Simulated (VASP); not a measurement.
Wanted: the native input for a VASP 6.6.1 run.

* Task: relaxation of cell and atoms
* Functional: PBE
* Potentials or basis: VASP PAW PBE potentials, release 64 (Ca_sv_GW, Be_GW, B_GW, C_GW)
* Cutoff: 900 eV
* k mesh: 7 × 7 × 4
* Occupations: fermi-dirac, width 0.05 eV
* Spin: no spin polarisation
* Further INCAR settings: ALGO = Fast; EDIFF = 1e-07; IBRION = 2; EDIFFG = -0.01; NSW = 60; ISIF = 3

The structure of CaBeBC lies in POSCAR:

```
CaBeBC
1.0
    3.3087300000      0.0000000000      0.0000000000
   -1.6543600000      2.8654400000      0.0000000000
    0.0000000000      0.0000000000      5.1304400000
Ca Be B C
1 1 1 1
Direct
    0.3333300000      0.6666700000      0.5285500000
    0.0000000000      0.0000000000      0.9787300000
    0.6666700000      0.3333300000      0.1480200000
    0.6666700000      0.3333300000      0.8683300000
```

The cell was built by a generator and needn't be a form met in nature.

One way to write it, as run:

INCAR

```
SYSTEM = CaBeBC
ALGO = Fast ; EDIFF = 1E-7
EDIFFG = -0.01 ; ENCUT = 900
GGA = PE ; IBRION = 2
ISIF = 3 ; ISMEAR = -1
LASPH = .TRUE. ; LCHARG = .FALSE.
LREAL = .FALSE. ; LWAVE = .FALSE.
NELM = 100 ; NSW = 60
PREC = Accurate ; SIGMA = 0.05
```

KPOINTS

```
k-points
0
G
  7 7 4
  0 0 0
```

Potentials or basis: VASP PAW PBE potentials, release 64 (Ca_sv_GW, Be_GW, B_GW, C_GW).

Launch:

```console
$ cat potpaw_PBE.64/Ca_sv_GW/POTCAR potpaw_PBE.64/Be_GW/POTCAR potpaw_PBE.64/B_GW/POTCAR potpaw_PBE.64/C_GW/POTCAR > POTCAR
$ mpirun -np 1 vasp_std > vasp.out
```

It gave:

```
Relaxed volume                         : 12.16 Å³/atom
Relaxed cell                           : a = 3.309 Å, b = 3.309 Å, c = 5.127 Å, α = 90.00°, β = 90.00°, γ = 120.00°
Space group after relaxing (to 0.05 Å) : P3m1 (No. 156)
Energy gained by relaxing              : 0.0 meV/atom
Ionic steps                            : 17
Pressure after relaxing                : 0.0 GPa
Largest force after relaxing           : 0.010 eV/Å
Band gap on the k mesh                 : none (metal or under the smearing width)
```

It took 5.8 min on 1 thread of AMD EPYC 9R45 (Zen 5) (shared host), peak memory 0.3 GiB.
